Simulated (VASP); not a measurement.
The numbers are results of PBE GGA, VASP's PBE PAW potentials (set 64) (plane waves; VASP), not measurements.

Input for VASP

**KPOINTS**
```
Automatic
0
Gamma
  4 4 4
0 0 0
```

INCAR:
```
LCHARG = .False.
SYSTEM = NaNbO3
ENCUT = 520
GGA = PE   # PBE
ISMEAR = 0
LWAVE = .False.
LASPH = .True.   # aspherical one-centre terms
LMAXMIX = 4   # l cut-off of mixed one-centre charges
LREAL = .False.
NELM = 100   # most electronic steps
PREC = Accurate
EDIFF = 1E-6   # SCF stop (eV)
ALGO = Normal
ISIF = 2   # forces and stress, cell fixed
SIGMA = 0.05
```

### POSCAR
```
NaNbO3
1.0
  4.0093400000   0.0000000000   0.0000000000
  0.0000000000   4.0093400000   0.0000000000
  0.0000000000   0.0000000000   4.0093400000
Na Nb O
1 1 3
direct
  0.0000000000   0.0000000000   0.0000000000
  0.5000000000   0.5000000000   0.5000000000
  0.5000000000   0.5000000000   0.0000000000
  0.0000000000   0.5000000000   0.5000000000
  0.5000000000   0.0000000000   0.5000000000
```

POTCAR, in this order: Na_pv Nb_sv O (PBE.64 set). Program: vasp_std.

What VASP printed:

### OUTCAR
```
 ion  position               nearest neighbor table
   1  0.000  0.000  0.000-
   2  0.500  0.500  0.500-   3 2.00   4 2.00   5 2.00   3 2.00   5 2.00   4 2.00
   3  0.500  0.500  0.000-   2 2.00   2 2.00
   4  0.000  0.500  0.500-   2 2.00   2 2.00
   5  0.500  0.000  0.500-   2 2.00   2 2.00
  LATTYP: Found a simple cubic cell.
 ALAT       =     4.0093400000
 Subroutine PRICEL returns:
 Original cell was already a primitive cell.
 Subroutine GETGRP returns: Found 48 space group operations
The static configuration has the point symmetry O_h .
The dynamic configuration has the point symmetry O_h .
 Subroutine INISYM returns: Found 48 space group operations
 Subroutine IBZKPT returns following result:
 Found     10 irreducible k-points:

 Following reciprocal coordinates:
            Coordinates               Weight
  0.000000  0.000000  0.000000      1.000000
  0.250000  0.000000  0.000000      6.000000
  0.500000  0.000000  0.000000      3.000000
  0.250000  0.250000  0.000000     12.000000
  0.500000  0.250000  0.000000     12.000000
  0.500000  0.500000  0.000000      3.000000
...
```

File OSZICAR:
```
       N       E                     dE             d eps       ncg     rms          rms(c)
DAV:   1     0.475019810151E+03    0.47502E+03   -0.20825E+04   484   0.188E+03
DAV:   2     0.401518578904E+01   -0.47100E+03   -0.45831E+03   531   0.618E+02
DAV:   3    -0.458594578948E+02   -0.49875E+02   -0.49612E+02   746   0.180E+02
DAV:   4    -0.480185541695E+02   -0.21591E+01   -0.21561E+01   689   0.353E+01
DAV:   5    -0.480754401662E+02   -0.56886E-01   -0.56881E-01   778   0.406E+00    0.191E+01
DAV:   6    -0.392049469720E+02    0.88705E+01   -0.51297E+01   678   0.531E+01    0.704E+00
DAV:   7    -0.389436290089E+02    0.26132E+00   -0.34888E+00   670   0.139E+01    0.363E+00
DAV:   8    -0.389298809319E+02    0.13748E-01   -0.43795E-01   711   0.646E+00    0.114E+00
DAV:   9    -0.389163303374E+02    0.13551E-01   -0.81250E-02   669   0.266E+00    0.542E-01
DAV:  10    -0.389166331339E+02   -0.30280E-03   -0.18930E-02   543   0.116E+00    0.103E-01
DAV:  11    -0.389165605123E+02    0.72622E-04   -0.15986E-03   651   0.311E-01    0.573E-02
DAV:  12    -0.389165602391E+02    0.27322E-06   -0.25042E-04   656   0.127E-01    0.258E-02
DAV:  13    -0.389165605565E+02   -0.31742E-06   -0.25343E-05   677   0.498E-02    0.454E-03
DAV:  14    -0.389165601977E+02    0.35886E-06   -0.17288E-06   461   0.129E-02
   1 F= -.38916560E+02 E0= -.38916560E+02  d E =-.224461E-29
```

**OUTCAR**
```
------------------------ aborting loop because EDIFF is reached ----------------------------------------
  FORCE on cell =-STRESS in cart. coord.  units (eV):
  Direction    XX          YY          ZZ          XY          YZ          ZX
  --------------------------------------------------------------------------------------
  Total       -1.8257825     -1.8257825     -1.8257825     -0.0000000     -0.0000000     -0.0000000
  in kB      -45.3879910    -45.3879910    -45.3879910     -0.0000000     -0.0000000     -0.0000000
  external PRESSURE =     -45.3879910 kB  Pullay stress =       0.0000000 kB
  volume of cell :       64.45
      direct lattice vectors                 reciprocal lattice vectors
     4.009340000  0.000000000  0.000000000     0.249417610  0.000000000  0.000000000
     0.000000000  4.009340000  0.000000000     0.000000000  0.249417610  0.000000000
     0.000000000  0.000000000  4.009340000     0.000000000  0.000000000  0.249417610
 POSITION                                       TOTAL-FORCE (eV/Angst)
 -----------------------------------------------------------------------------------
      0.00000      0.00000      0.00000         0.000000      0.000000      0.000000
      2.00467      2.00467      2.00467         0.000000      0.000000      0.000000
      2.00467      2.00467      0.00000         0.000000      0.000000      0.000000
      0.00000      2.00467      2.00467         0.000000      0.000000      0.000000
      2.00467      0.00000      2.00467         0.000000      0.000000      0.000000
 -----------------------------------------------------------------------------------
    total drift:                                0.000000      0.000000     -0.000000
  FREE ENERGIE OF THE ION-ELECTRON SYSTEM (eV)
  ---------------------------------------------------
  free  energy   TOTEN  =       -38.9165601977 eV

  energy  without entropy=      -38.9165601977  energy(sigma->0) =      -38.91656020
```
(Selected blocks of OUTCAR.)

The structure comes from a computed database's NaNbO3 entry (Pm-3m); how it stands against other phases isn't given here. The cell was not relaxed at this level.
